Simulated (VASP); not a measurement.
Here is the system:

```
CELL_PARAMETERS angstrom
     -2.05010     2.05010     2.05010
      2.05010    -2.05010     2.05010
      2.05010     2.05010    -2.05010
ATOMIC_POSITIONS crystal
  Na 0.00000 0.00000 0.00000
```

All values below come from PBE GGA with D4 dispersion, VASP's PBE PAW potentials (set 64) (plane waves; VASP). Settings: 520 eV cut-off, 12×12×12 Γ-centred mesh, first-order Methfessel-Paxton smearing of 0.10 eV, potentials Na_pv.

Task: The job: Na (bcc), 1 atom, PBE-D4, static run, 520 eV, 12×12×12 Γ-centred mesh. Roughly how much core time does it take on a busy server core?

Result: About 30 core-seconds (one run on a shared machine, a rough figure). It had 72 irreducible k-points, 7 bands, up to 959 plane waves and 9 electronic steps.

The compound is Na in the bcc structure. This cell is one point of a volume scan, at 0.94 of the reference volume.
